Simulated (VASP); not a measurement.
An input for the unnamed code (written as the equivalent of a VASP run, and not itself run):

Unnamed-code input:
```yaml
crystal:
  lattice:
    - [2.1428263, -3.7114844, 0.0000000]
    - [2.1428263, 3.7114844, 0.0000000]
    - [0.0000000, 0.0000000, 7.0640960]
  atoms:
    - { symbol: Cd, position: [0.0000000, 0.0000000, 0.0000000] }
    - { symbol: I, position: [0.3333330, 0.6666670, 0.2429366] }
    - { symbol: I, position: [0.6666670, 0.3333330, 0.7570634] }
kpoints:
  mp_grid: { grid: [6, 6, 3] }
hamiltonian:
  xc: r2scan
  pseudopotentials: { kind: paw }
scf:
  occupations: { method: gaussian, width: 0.05 }
  max_iter: 100
relax:
  max_steps: 60
  f_tol: 0.02
  cell: {}
output: { forces: true, stress: true, eigenvalues: true }
```

Write the VASP files for the same calculation (r2SCAN).

Several could match; the one computed here: 
INCAR:
```
SYSTEM = CdI2
PREC = Accurate; ENCUT = 400; LREAL = F
LASPH = T
EDIFF = 1E-6; NELM = 100; ALGO = Normal
LMAXMIX = 4; LMIXTAU = T
ISMEAR = 0; SIGMA = 0.05
METAGGA = R2SCAN
IBRION = 2; NSW = 60; ISIF = 3
EDIFFG = -0.02
LWAVE = F; LCHARG = F
```

**KPOINTS**
```
Automatic mesh
0
Gamma
6 6 3
0 0 0
```

POSCAR:
```
CdI2
1
    2.1428263400    -3.7114843900    -0.0000000000
    2.1428263400     3.7114843900     0.0000000000
   -0.0000000000     0.0000000000     7.0640959908
Cd I
1 2
Direct
  0.0000000000   0.0000000000   0.0000000000
  0.3333330000   0.6666670000   0.2429365686
  0.6666670000   0.3333330000   0.7570634314
```

POTCAR, in this order: Cd I (PBE.64 set). Program: vasp_std.

Limits of the translation: each code has its own PAW files, so the cut-off isn't converted (ENCUT is set for VASP's; basis.ecutwfc is left out, and the unnamed code then takes the one that its files recommend); the unnamed code stops its SCF on the density residual and VASP on the energy change (EDIFF).

The compound is CdI2 in the 1T layered structure. It was relaxed first, which changed the volume by +5 %. The start is the result of an earlier pass.
